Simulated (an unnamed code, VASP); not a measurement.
NbTe2 in VASP and in the unnamed code

INCAR

```
PREC = Accurate
ENCUT = 400
EDIFF = 1E-6
ISMEAR = 0
SIGMA = 0.1
LREAL = False
LASPH = True
NELM = 120
ALGO = Normal
ISIF = 2
LWAVE = False
LCHARG = True
LDIPOL = True
IDIPOL = 3
DIPOL = 0.5 0.5 0.500
GGA = PE
IVDW = 12
LELF = True
LVHAR = True
LVACPOTAV = True
NBANDS = 20
GGA_COMPAT = False
NELMDL = -8
```

Contents of KPOINTS:

```
regular mesh
0
Gamma
  15 15 1
```

POSCAR

```
NbTe2
1.0
    3.4030000000      0.0000000000      0.0000000000
   -1.7015000000      2.9470844491      0.0000000000
    0.0000000000      0.0000000000     32.0000000000
Nb Te
1 2
Direct
    0.0000000000      0.0000000000      0.5000000000
    0.3333333333      0.6666666667      0.5566093750
    0.6666666667      0.3333333333      0.4433906250
```

Input for the unnamed code:

```yaml
crystal:
  lattice:
    - [3.403, 0.0, 0.0]
    - [-1.7015, 2.9470844491, 0.0]
    - [0.0, 0.0, 32.0]
  atoms:
    - { symbol: Nb, position: [0.0, 0.0, 0.5] }
    - { symbol: Te, position: [0.3333333333, 0.6666666667, 0.556609375] }
    - { symbol: Te, position: [0.6666666667, 0.3333333333, 0.443390625] }
  periodic: [true, true, false]
basis:
  ecutwfc: 420
kpoints:
  mp_grid: { grid: [15, 15, 1] }
hamiltonian:
  xc: pbe
  dispersion: d3bj
scf:
  occupations: { method: gaussian, width: 0.1 }
output:
  forces: true
  stress: true
  eigenvalues: true
```

Alike in both runs: task single point; functional PBE; dispersion D3(BJ); k mesh 15 × 15 × 1; occupations gaussian, width 0.1 eV; no spin polarisation.

|  | VASP | unnamed code |
| --- | --- | --- |
| version | VASP 6.6.1 | unnamed code |
| potentials or method | VASP PAW PBE potentials, release 64 (Nb_sv, Te) | scalar-relativistic, plane waves, PAW |
| plane-wave cutoff (eV) | 400 | 420 |
| valence electrons in the cell | 25 | 45 |

```tsv
	VASP	unnamed code	unnamed code less VASP
gap on the k mesh at the Fermi level (eV)	none	none	-
rms of the force components (eV/Å)	0.970	0.972	+0.0018
work function, face that differs most (eV)	4.54	4.53	-0.010
```

Atom by atom the forces differ by 0.002 eV/Å (rms over components). A gap of «none» marks a metal or a gap that the smearing closes. VASP's potentials hold 25 valence electrons a cell and the unnamed code's 45, so a difference there can come from the potentials and not from the codes.

Spin-orbit coupling is off throughout.

How long it took:

|  | VASP | unnamed code |
| --- | --- | --- |
| wall time | not given | 13 s |
| run on | 1 core | 1 thread |
| processor | Intel Xeon 8481C | Arm Neoverse V1 |
| launch command | `mpirun -np 1 vasp_std > vasp.out` | `dft run input.yaml --threads 1 --pin off --max-ram 3072MiB --backend cpu --events-out ev --progress --plain --runs-dir out` |

Each run was timed once on a host shared with other jobs, which can slow it. A time includes anything else that the run computed. The unnamed code was a development build. These times show the scale of the cost.
